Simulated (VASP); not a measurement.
Calculation: PBE GGA with D3 dispersion (Becke-Johnson damping), VASP's PBE PAW potentials (set 64) (plane waves; VASP).

VASP input:

File POSCAR:
```
WSe2 slab of WSe2/Co
1
    6.5600000000     0.0000000000     0.0000000000
   -3.2800000000     5.6811260000     0.0000000000
    0.0000000000     0.0000000000    18.3436800000
W Se
4 8
Direct
  0.3333330000   0.1666670000   0.5000000000
  0.3333330000   0.6666670000   0.5000000000
  0.8333330000   0.1666670000   0.5000000000
  0.8333330000   0.6666670000   0.5000000000
  0.1666670000   0.3333330000   0.5917958530
  0.1666670000   0.3333330000   0.4082041470
  0.1666670000   0.8333330000   0.5917958530
  0.1666670000   0.8333330000   0.4082041470
  0.6666670000   0.3333330000   0.5917958530
  0.6666670000   0.3333330000   0.4082041470
  0.6666670000   0.8333330000   0.5917958530
  0.6666670000   0.8333330000   0.4082041470
```

### KPOINTS
```
Automatic mesh
0
Gamma
4 4 1
0 0 0
```

**INCAR**
```
ALGO=Normal
DIPOL=0.5 0.5 0.5
EDIFF=1E-6
ENCUT=350
GGA=PE
IDIPOL=3
ISMEAR=0
IVDW=12
LASPH=.TRUE.
LCHARG=.FALSE.
LDIPOL=.TRUE.
LMAXMIX=6
LORBIT=11
LREAL=Auto
LVHAR=.TRUE.
LWAVE=.FALSE.
NELM=100
NELMIN=4
PREC=Normal
SIGMA=0.05
SYMPREC=1E-4
SYSTEM=WSe2 slab of WSe2/Co
```

POTCAR, in this order: W Se (PBE.64 set). Program: vasp_std. Read from the step before: WAVECAR.

Output of the run:

File OSZICAR:
```
       N       E                     dE             d eps       ncg     rms          rms(c)
DAV:   1    -0.866367122667E+02   -0.86637E+02   -0.18227E-05   392   0.144E-02    0.637E-03
DAV:   2    -0.866367110686E+02    0.11981E-05   -0.56672E-06   392   0.933E-03    0.184E-03
DAV:   3    -0.866367108241E+02    0.24447E-06   -0.35189E-07   240   0.263E-03    0.932E-04
DAV:   4    -0.866367106609E+02    0.16323E-06   -0.23802E-07   224   0.175E-03
   1 F= -.90707507E+02 E0= -.90707507E+02  d E =-.819859E-15
```

### OUTCAR
```
------------------------ aborting loop because EDIFF is reached ----------------------------------------
 Edisp (eV)   -4.07080
  FORCE on cell =-STRESS in cart. coord.  units (eV):
  Direction    XX          YY          ZZ          XY          YZ          ZX
  --------------------------------------------------------------------------------------
  Total      -0.01866    -0.01866    -0.58883     0.00000     0.00000     0.00000
  in kB      -0.04374    -0.04374    -1.37999     0.00000     0.00000     0.00000
  external pressure =       -0.49 kB  Pullay stress =        0.00 kB
  volume of cell :      683.64
      direct lattice vectors                 reciprocal lattice vectors
     6.560000000  0.000000000  0.000000000     0.152439024  0.088010722  0.000000000
    -3.280000000  5.681126000  0.000000000     0.000000000  0.176021444  0.000000000
     0.000000000  0.000000000 18.343680000     0.000000000  0.000000000  0.054514688
 POSITION                                       TOTAL-FORCE (eV/Angst)
 -----------------------------------------------------------------------------------
      1.64000      0.94686      9.17184         0.000000     -0.000000      0.000000
     -0.00000      3.78742      9.17184         0.000000     -0.000000      0.000000
      4.92000      0.94686      9.17184         0.000000      0.000000      0.000000
      3.28000      3.78742      9.17184         0.000000      0.000000     -0.000000
      0.00000      1.89371     10.85571        -0.000000      0.000000     -0.013759
      0.00000      1.89371      7.48797         0.000000      0.000000      0.013759
     -1.64000      4.73427     10.85571        -0.000000     -0.000000     -0.013759
     -1.64000      4.73427      7.48797        -0.000000      0.000000      0.013759
      3.28000      1.89371     10.85571        -0.000000      0.000000     -0.013759
      3.28000      1.89371      7.48797        -0.000000     -0.000000      0.013759
      1.64000      4.73427     10.85571        -0.000000     -0.000000     -0.013759
      1.64000      4.73427      7.48797        -0.000000      0.000000      0.013759
 -----------------------------------------------------------------------------------
    total drift:                               -0.009279      0.005356      0.000000
  FREE ENERGIE OF THE ION-ELECTRON SYSTEM (eV)
  ---------------------------------------------------
  free  energy   TOTEN  =       -90.7075067177 eV

  energy  without entropy=      -90.7075067177  energy(sigma->0) =      -90.70750672

 total charge

# of ion       s       p       d       tot
------------------------------------------
    1        0.537   0.625   4.200   5.362
    2        0.537   0.625   4.200   5.362
    3        0.537   0.625   4.200   5.362
    4        0.537   0.625   4.200   5.362
    5        1.475   2.352   0.068   3.895
    6        1.475   2.352   0.068   3.895
    7        1.475   2.352   0.068   3.895
    8        1.475   2.352   0.068   3.895
    9        1.475   2.352   0.068   3.895
   10        1.475   2.352   0.068   3.895
   11        1.475   2.352   0.068   3.895
   12        1.475   2.352   0.068   3.895
--------------------------------------------------
tot         13.948  21.314  17.346  52.608
```
(Selected blocks of OUTCAR.)

The cell is a thin slab with vacuum, built from WSe2 (2H layered).
